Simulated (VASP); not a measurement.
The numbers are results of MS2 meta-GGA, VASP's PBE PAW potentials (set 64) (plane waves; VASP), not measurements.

The input files of a VASP run:

### INCAR
```
! general
SYSTEM =Be2C
PREC   =Accurate
ENCUT  =520
LREAL  =.FALSE.
LASPH  =.TRUE.

! electronic loop
EDIFF  =1E-7
NELM   =100
ALGO   =Normal
LMIXTAU=.TRUE.

! smearing
ISMEAR =0
SIGMA  =0.05

! functional
METAGGA=MS2

! ions
ISIF   =2

! output
LWAVE  =.FALSE.
LCHARG =.FALSE.
```

### POSCAR
```
Be2C
1
    0.0000000000     2.1761594699     2.1761594699
    2.1761594699     0.0000000000     2.1761594699
    2.1761594699     2.1761594699     0.0000000000
Be C
2 1
Direct
  0.2500000000   0.2500000000   0.2500000000
  0.7500000000   0.7500000000   0.7500000000
  0.0000000000   0.0000000000   0.0000000000
```

KPOINTS:
```
Automatic
0
gamma
  9 9 9
0 0 0
```

POTCAR, in this order: Be C (PBE.64 set). Program: vasp_std.

Output of the run:

**OUTCAR**
```
 ion  position               nearest neighbor table
   1  0.250  0.250  0.250-   3 1.88   3 1.88   3 1.88   3 1.88   2 2.18   2 2.18   2 2.18   2 2.18
                             2 2.18   2 2.18
   2  0.750  0.750  0.750-   3 1.88   3 1.88   3 1.88   3 1.88   1 2.18   1 2.18   1 2.18   1 2.18
                             1 2.18   1 2.18
   3  0.000  0.000  0.000-   2 1.88   2 1.88   2 1.88   1 1.88   2 1.88   1 1.88   1 1.88   1 1.88
  LATTYP: Found a face centered cubic cell.
 ALAT       =     4.3523189398
 Subroutine PRICEL returns:
 Original cell was already a primitive cell.
 Subroutine GETGRP returns: Found 48 space group operations
The static configuration has the point symmetry O_h .
The dynamic configuration has the point symmetry O_h .
 Subroutine INISYM returns: Found 48 space group operations
 Subroutine IBZKPT returns following result:
 Found     35 irreducible k-points:

 Following reciprocal coordinates:
            Coordinates               Weight
  0.000000  0.000000  0.000000      1.000000
  0.111111  0.000000  0.000000      8.000000
  0.222222  0.000000  0.000000      8.000000
  0.333333  0.000000  0.000000      8.000000
  0.444444  0.000000  0.000000      8.000000
  0.111111  0.111111  0.000000      6.000000
...
```

**OSZICAR**
```
       N       E                     dE             d eps       ncg     rms          rms(c)
DAV:   1    -0.809774536808E+01   -0.80977E+01   -0.41785E+03   560   0.914E+02
DAV:   2    -0.295038568482E+02   -0.21406E+02   -0.20748E+02   872   0.126E+02
DAV:   3    -0.297979705070E+02   -0.29411E+00   -0.28734E+00   624   0.151E+01
DAV:   4    -0.297994960121E+02   -0.15255E-02   -0.15255E-02   968   0.121E+00
DAV:   5    -0.297994971689E+02   -0.11568E-05   -0.11568E-05   616   0.162E-02    0.544E+00
DAV:   6    -0.208258187752E+02    0.89737E+01   -0.77366E+00   672   0.175E+01    0.175E+00
DAV:   7    -0.216493993683E+02   -0.82358E+00   -0.99027E-01   560   0.852E+00    0.185E+00
DAV:   8    -0.216055483289E+02    0.43851E-01   -0.89913E-01   664   0.717E+00    0.884E-01
DAV:   9    -0.216009285128E+02    0.46198E-02   -0.22158E-01   560   0.531E+00    0.297E-01
DAV:  10    -0.217091349244E+02   -0.10821E+00   -0.19445E-01   560   0.472E+00    0.239E-01
DAV:  11    -0.217125165845E+02   -0.33817E-02   -0.69438E-03   608   0.951E-01    0.190E-01
DAV:  12    -0.217146786315E+02   -0.21620E-02   -0.11562E-03   560   0.314E-01    0.143E-01
DAV:  13    -0.217166172573E+02   -0.19386E-02   -0.36156E-03   568   0.536E-01    0.340E-02
DAV:  14    -0.217167463146E+02   -0.12906E-03   -0.10850E-04   632   0.121E-01    0.138E-02
DAV:  15    -0.217167148909E+02    0.31424E-04   -0.12867E-05   624   0.301E-02    0.760E-03
DAV:  16    -0.217167324289E+02   -0.17538E-04   -0.12616E-06   592   0.176E-02    0.291E-03
DAV:  17    -0.217167223527E+02    0.10076E-04   -0.10412E-05   568   0.443E-02    0.275E-03
DAV:  18    -0.217167364814E+02   -0.14129E-04   -0.42607E-07   848   0.786E-03    0.152E-03
DAV:  19    -0.217167349807E+02    0.15008E-05   -0.43051E-08   464   0.259E-03    0.515E-04
DAV:  20    -0.217167397879E+02   -0.48073E-05   -0.53832E-08   328   0.230E-03    0.168E-04
DAV:  21    -0.217167371066E+02    0.26813E-05   -0.14404E-08   296   0.149E-03    0.116E-04
DAV:  22    -0.217167378636E+02   -0.75699E-06   -0.15204E-09   328   0.438E-04    0.483E-05
DAV:  23    -0.217167377668E+02    0.96845E-07   -0.91893E-10   296   0.382E-04
   1 F= -.21716738E+02 E0= -.21716738E+02  d E =-.526578E-13
```

**OUTCAR**
```
------------------------ aborting loop because EDIFF is reached ----------------------------------------
  FORCE on cell =-STRESS in cart. coord.  units (eV):
  Direction    XX          YY          ZZ          XY          YZ          ZX
  --------------------------------------------------------------------------------------
  Total       -0.8182670     -0.8182670     -0.8182670      0.0000000      0.0000000      0.0000000
  in kB      -63.6067852    -63.6067852    -63.6067852      0.0000000      0.0000000      0.0000000
  external PRESSURE =     -63.6067852 kB  Pullay stress =       0.0000000 kB
  volume of cell :       20.61
      direct lattice vectors                 reciprocal lattice vectors
     0.000000000  2.176159470  2.176159470    -0.229762573  0.229762573  0.229762573
     2.176159470  0.000000000  2.176159470     0.229762573 -0.229762573  0.229762573
     2.176159470  2.176159470  0.000000000     0.229762573  0.229762573 -0.229762573
 POSITION                                       TOTAL-FORCE (eV/Angst)
 -----------------------------------------------------------------------------------
      1.08808      1.08808      1.08808        -0.000000      0.000000      0.000000
      3.26424      3.26424      3.26424         0.000000      0.000000     -0.000000
      0.00000      0.00000      0.00000         0.000000     -0.000000     -0.000000
 -----------------------------------------------------------------------------------
    total drift:                               -0.000000      0.000000      0.000000
  FREE ENERGIE OF THE ION-ELECTRON SYSTEM (eV)
  ---------------------------------------------------
  free  energy   TOTEN  =       -21.7167377668 eV

  energy  without entropy=      -21.7167377668  energy(sigma->0) =      -21.71673777
```
(Selected blocks of OUTCAR.)

The compound is Be2C in the antifluorite structure. This cell is one point of a volume scan, at 1.03 of the reference volume.
